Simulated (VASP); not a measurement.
All values below come from PBE GGA, VASP's PBE PAW potentials (set 64) (plane waves; VASP).

VASP input:

File KPOINTS:
```
Automatic mesh
0
Gamma
3 3 3
0 0 0
```

INCAR:
```
# general
SYSTEM =GaCuSe2
PREC   =Accurate
ENCUT  =300
LREAL  =.FALSE.
LASPH  =.TRUE.

# electronic loop
EDIFF  =1E-6
NELM   =100
ALGO   =Normal
LMAXMIX=4

# smearing
ISMEAR =0
SIGMA  =0.1

# functional
GGA    =PE

# ions
IBRION =2
NSW    =50
ISIF   =3
EDIFFG =-0.01

# output
LWAVE  =.FALSE.
LCHARG =.FALSE.
```

### POSCAR
```
GaCuSe2
1
   -2.8223800000     2.8223800000     5.5968340000
    2.8223800000    -2.8223800000     5.5968340000
    2.8223800000     2.8223800000    -5.5968340000
Ga Cu Se
2 2 4
Direct
  0.2500000000   0.7500000000   0.5000000000
  0.5000000000   0.5000000000   0.0000000000
  0.7500000000   0.2500000000   0.5000000000
  0.0000000000   0.0000000000   0.0000000000
  0.1212200000   0.1250000000   0.4962200000
  0.8750000000   0.3712200000   0.9962200000
  0.6287800000   0.6250000000   0.5037800000
  0.3750000000   0.8787800000   0.0037800000
```

POTCAR, in this order: Ga_d Cu Se (PBE.64 set). Program: vasp_std.

At this cut-off the stress carries a Pulay error, which pulls relaxed volumes low.

What does the run give for the energy per atom (σ→0), volume per atom, band gap (on the k-mesh)?

* **energy per atom (σ→0)**: -3884 meV/atom
* **band gap (on the k-mesh)**: 0.03 eV
* **volume per atom**: 22.57 Å³/atom

**OSZICAR**
```
...
       N       E                     dE             d eps       ncg     rms          rms(c)
DAV:   1    -0.310773372011E+02   -0.22836E-03   -0.26937E-02   649   0.966E-01    0.143E-01
DAV:   2    -0.310774201987E+02   -0.82998E-04   -0.50252E-03   736   0.105E+00    0.874E-02
DAV:   3    -0.310772528719E+02    0.16733E-03   -0.12643E-03   744   0.637E-01    0.371E-02
DAV:   4    -0.310772397992E+02    0.13073E-04   -0.96072E-05   749   0.634E-02    0.220E-02
DAV:   5    -0.310772342159E+02    0.55833E-05   -0.17871E-05   677   0.703E-02    0.558E-03
DAV:   6    -0.310772336575E+02    0.55845E-06   -0.31472E-06   405   0.246E-02
   7 F= -.31077234E+02 E0= -.31074747E+02  d E =-.933454E-03
```

The structure comes from a computed database's GaCuSe2 entry; how it stands against other phases isn't given here. This run relaxes it. Symmetry was kept, so distortions that lower it aren't found. The k-mesh is coarse (spacing up to 0.52 per Å, 2π included), so the numbers may not be converged in it. The run is one of a series of settings (EDIFFG = -0.01, IBRION = 2, ISIF = 3, NSW = 50 against the base run), some of them coarse on purpose.
